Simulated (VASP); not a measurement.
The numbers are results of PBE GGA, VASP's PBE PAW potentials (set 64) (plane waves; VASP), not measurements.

A VASP calculation is set up with these files.

File POSCAR:
```
CuAu
1
    2.7802880000     0.0000000000     0.0000000000
    0.0000000000     2.7802880000     0.0000000000
    0.0000000000     0.0000000000     3.4931440000
Cu Au
1 1
Direct
  0.5000000000   0.5000000000   0.5000000000
  0.0000000000   0.0000000000   0.0000000000
```

File KPOINTS:
```
Automatic mesh
0
Gamma
 16 16 12
```

INCAR:
```
ALGO = Normal   # blocked Davidson
PREC = Accurate
GGA = PE   # PBE
NELM = 100   # most electronic steps
SIGMA = 0.136
ENCUT = 300
EDIFF = 1E-6   # SCF stop (eV)
ISIF = 2
LCHARG = F
LREAL = F   # projection in real space or not
LWAVE = F
LASPH = T   # aspherical one-centre terms
ISMEAR = 0   # Gaussian
SYSTEM = CuAu
LMAXMIX = 6   # l cut-off of mixed one-centre charges
```

POTCAR, in this order: Cu Au (PBE.64 set). Program: vasp_std.

Output

### OUTCAR
```
 ion  position               nearest neighbor table
   1  0.500  0.500  0.500-   2 2.63   2 2.63   2 2.63   2 2.63   2 2.63   2 2.63   2 2.63   2 2.63
  LATTYP: Found a simple tetragonal cell.
 ALAT       =     2.7802880000
 C/A-ratio  =     1.2563964596
 Subroutine PRICEL returns:
 Original cell was already a primitive cell.
 Subroutine GETGRP returns: Found 16 space group operations
The static configuration has the point symmetry D_4h.
The dynamic configuration has the point symmetry D_4h.
 Subroutine INISYM returns: Found 16 space group operations
 Subroutine IBZKPT returns following result:
 Found    315 irreducible k-points:

 Following reciprocal coordinates:
            Coordinates               Weight
  0.000000  0.000000  0.000000      1.000000
  0.062500  0.000000  0.000000      4.000000
  0.125000  0.000000  0.000000      4.000000
  0.187500  0.000000  0.000000      4.000000
  0.250000  0.000000  0.000000      4.000000
  0.312500  0.000000  0.000000      4.000000
  0.375000  0.000000  0.000000      4.000000
  0.437500  0.000000  0.000000      4.000000
  0.500000  0.000000  0.000000      2.000000
  0.062500  0.062500  0.000000      4.000000
  0.125000  0.062500  0.000000      8.000000
  0.187500  0.062500  0.000000      8.000000
  0.250000  0.062500  0.000000      8.000000
  0.312500  0.062500  0.000000      8.000000
  0.375000  0.062500  0.000000      8.000000
  0.437500  0.062500  0.000000      8.000000
  0.500000  0.062500  0.000000      4.000000
  0.125000  0.125000  0.000000      4.000000
  0.187500  0.125000  0.000000      8.000000
  0.250000  0.125000  0.000000      8.000000
  0.312500  0.125000  0.000000      8.000000
  0.375000  0.125000  0.000000      8.000000
  0.437500  0.125000  0.000000      8.000000
  0.500000  0.125000  0.000000      4.000000
  0.187500  0.187500  0.000000      4.000000
  0.250000  0.187500  0.000000      8.000000
  0.312500  0.187500  0.000000      8.000000
  0.375000  0.187500  0.000000      8.000000
  0.437500  0.187500  0.000000      8.000000
  0.500000  0.187500  0.000000      4.000000
  0.250000  0.250000  0.000000      4.000000
  0.312500  0.250000  0.000000      8.000000
  0.375000  0.250000  0.000000      8.000000
  0.437500  0.250000  0.000000      8.000000
  0.500000  0.250000  0.000000      4.000000
  0.312500  0.312500  0.000000      4.000000
  0.375000  0.312500  0.000000      8.000000
  0.437500  0.312500  0.000000      8.000000
  0.500000  0.312500  0.000000      4.000000
  0.375000  0.375000  0.000000      4.000000
   k-points           NKPTS =    315   k-points in BZ     NKDIM =    315   number of bands    NBANDS=     15
   number of dos      NEDOS =    301   number of ions     NIONS =      2
   total plane-waves  NPLWV =   5120
   dimension x,y,z NGX =    16 NGY =   16 NGZ =   20
   dimension x,y,z NGXF=    32 NGYF=   32 NGZF=   40
   ions per type =               1   1
   PREC   = accura    normal or accurate (medium, high low for compatibility)
   ISTART =      0    job   : 0-new  1-cont  2-samecut
   ICHARG =      2    charge: 1-file 2-atom 10-const
   ISPIN  =      1    spin polarized calculation?
   LNONCOLLINEAR =      F non collinear calculations
   LSORBIT =      F    spin-orbit coupling
   INIWAV =      1    electr: 0-lowe 1-rand  2-diag
   ENCUT  =  300.0 eV  22.05 Ry    4.70 a.u.   3.93  3.93  4.93*2*pi/ulx,y,z
   NELM   =    100;   NELMIN=  2; NELMDL= -5     # of ELM steps
   EDIFF  = 0.1E-05   stopping-criterion for ELM
   LREAL  =      F    real-space projection
   NLSPLINE    = F    spline interpolate recip. space projectors
   LMAXMIX     =    6 max onsite mixed and CHGCAR
...
```

File OSZICAR:
```
       N       E                     dE             d eps       ncg     rms          rms(c)
DAV:   1     0.898589925096E+02    0.89859E+02   -0.80707E+03 10445   0.134E+03
DAV:   2    -0.564352704200E+01   -0.95503E+02   -0.91202E+02  9709   0.259E+02
DAV:   3    -0.787407273881E+01   -0.22305E+01   -0.22171E+01 11923   0.473E+01
DAV:   4    -0.789828461461E+01   -0.24212E-01   -0.24208E-01 10810   0.416E+00
DAV:   5    -0.789908484405E+01   -0.80023E-03   -0.80022E-03 13998   0.830E-01    0.135E+01
DAV:   6    -0.730943277644E+01    0.58965E+00   -0.75127E+00  9620   0.783E+01    0.579E+00
DAV:   7    -0.700569188166E+01    0.30374E+00   -0.32432E+00 11606   0.848E+01    0.685E+00
DAV:   8    -0.691623560973E+01    0.89456E-01   -0.32483E-01 11460   0.159E+01    0.311E+00
DAV:   9    -0.690708435538E+01    0.91513E-02   -0.37815E-02 14540   0.488E+00    0.253E-01
DAV:  10    -0.690660806795E+01    0.47629E-03   -0.44204E-03 13735   0.922E-01    0.949E-02
DAV:  11    -0.690660793958E+01    0.12838E-06   -0.77922E-05 12690   0.109E-01    0.377E-02
DAV:  12    -0.690660306711E+01    0.48725E-05   -0.19015E-06  8898   0.400E-02    0.300E-03
DAV:  13    -0.690660274923E+01    0.31789E-06   -0.88927E-07  6323   0.252E-02
   1 F= -.69066027E+01 E0= -.69041246E+01  d E =-.495631E-02
```

**OUTCAR**
```
------------------------ aborting loop because EDIFF is reached ----------------------------------------
  FORCE on cell =-STRESS in cart. coord.  units (eV):
  Direction    XX          YY          ZZ          XY          YZ          ZX
  --------------------------------------------------------------------------------------
  Total        3.0346763      3.0346763      3.0267938      0.0000000      0.0000000      0.0000000
  in kB      180.0640028    180.0640028    179.5962913      0.0000000      0.0000000      0.0000000
  external PRESSURE =     179.9080990 kB  Pullay stress =       0.0000000 kB
  volume of cell :       27.00
      direct lattice vectors                 reciprocal lattice vectors
     2.780288000  0.000000000  0.000000000     0.359674969  0.000000000  0.000000000
     0.000000000  2.780288000  0.000000000     0.000000000  0.359674969  0.000000000
     0.000000000  0.000000000  3.493144000     0.000000000  0.000000000  0.286275058
 POSITION                                       TOTAL-FORCE (eV/Angst)
 -----------------------------------------------------------------------------------
      1.39014      1.39014      1.74657         0.000000      0.000000      0.000000
      0.00000      0.00000      0.00000         0.000000      0.000000      0.000000
 -----------------------------------------------------------------------------------
    total drift:                                0.000000      0.000000      0.000000
  FREE ENERGIE OF THE ION-ELECTRON SYSTEM (eV)
  ---------------------------------------------------
  free  energy   TOTEN  =        -6.9066027492 eV

  energy  without entropy=       -6.9016464404  energy(sigma->0) =       -6.90412459
```
(Selected blocks of OUTCAR.)

At this cut-off the stress carries a Pulay error, which pulls relaxed volumes low.

The structure is a computed database's tetragonal CuAu entry with its cell scaled to a compressed volume; how this phase stands against other phases isn't given here. The cell was held fixed, and the large positive pressure comes mainly from this compression.
